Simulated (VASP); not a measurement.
Calculation: PBE GGA, VASP's PBE PAW potentials (set 64) (plane waves; VASP 6.6.1).

Input for VASP

### INCAR
```
SYSTEM=BaTiO3
PREC=Accurate; ENCUT=400; LREAL=F
LASPH=T
EDIFF=1E-6; NELM=100; ALGO=Normal
LMAXMIX=4
ISMEAR=0; SIGMA=0.01
GGA=PE
ISIF=2
LWAVE=F; LCHARG=F
```

POSCAR:
```
BaTiO3
4.0693980
  1.0000000000   0.0000000000   0.0000000000
  0.0000000000   1.0000000000   0.0000000000
  0.0000000000   0.0000000000   1.0000000000
Ba Ti O
1 1 3
direct
  0.5000000000   0.5000000000   0.5000000000
  0.0000000000   0.0000000000   0.0000000000
  0.5000000000   0.0000000000   0.0000000000
  0.0000000000   0.5000000000   0.0000000000
  0.0000000000   0.0000000000   0.5000000000
```

**KPOINTS**
```
K-points
0
G
  4 4 4
0 0 0
```

POTCAR, in this order: Ba_sv Ti_sv O (PBE.64 set). Program: vasp_std.

At this cut-off the stress carries a Pulay error, which pulls relaxed volumes low. Unless said otherwise, spin-orbit coupling is left out, though it shifts the bands of the heavy elements here.

What does the run give for the energy per atom (σ→0), pressure, band gap (on the k-mesh)?

* **energy per atom (σ→0)**: -771.7 kJ/mol of atoms
* **band gap (on the k-mesh)**: 1.63 eV
* **pressure**: -8.73 GPa

File OSZICAR:
```
...
DAV:  10    -0.399909492762E+02    0.14822E-01   -0.86820E-02   584   0.306E+00    0.353E-01
DAV:  11    -0.399900833865E+02    0.86589E-03   -0.55795E-03   712   0.546E-01    0.630E-02
DAV:  12    -0.399901779026E+02   -0.94516E-04   -0.65570E-04   584   0.163E-01    0.696E-02
DAV:  13    -0.399901114522E+02    0.66450E-04   -0.53160E-04   584   0.197E-01    0.227E-02
DAV:  14    -0.399901105652E+02    0.88700E-06   -0.60440E-05   552   0.715E-02    0.101E-02
DAV:  15    -0.399901091058E+02    0.14594E-05   -0.15242E-05   616   0.324E-02    0.270E-03
DAV:  16    -0.399901088864E+02    0.21941E-06   -0.75100E-07   296   0.802E-03
   1 F= -.39990109E+02 E0= -.39990109E+02  d E =0.000000E+00
```

This is the cubic perovskite phase (Pm-3m), with Ti held at the centre of its octahedron by symmetry; the ferroelectric distortion of BaTiO3's low-temperature phases is left out. The structure comes from a computed database's entry, with its lattice scaled, and the cell was not relaxed at this level, so the pressure reflects the chosen volume as well as the Pulay error.
